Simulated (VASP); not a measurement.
Data:

```
CELL_PARAMETERS angstrom
      2.33922    -4.05165     0.00000
      2.33922     4.05165     0.00000
      0.00000     0.00000     7.67084
ATOMIC_POSITIONS crystal
  Pb 0.00000 0.00000 0.00000
  I  0.33333 0.66667 0.24244
  I  0.64199 0.35801 0.75756
```

Level of theory: PBE GGA, VASP's PBE PAW potentials (set 64) (plane waves; VASP). Run with 480 eV cut-off, 6×6×4 Γ-centred mesh, Gaussian smearing of 0.050 eV, potentials Pb_d I.

Without a dispersion term in the relaxation, distances and binding between the weakly bound layers, chains or molecules are unreliable, and so is what depends on them.

### Question
Estimate the energy per atom (σ→0), largest force.

### Answer

| Property | Value |
|---|---|
| energy per atom (σ→0) | -2.865 eV/atom |
| largest force | 0.245 eV/Å |

The compound is PbI2 in the 1T layered structure. This cell was strained or had an atom moved on purpose.
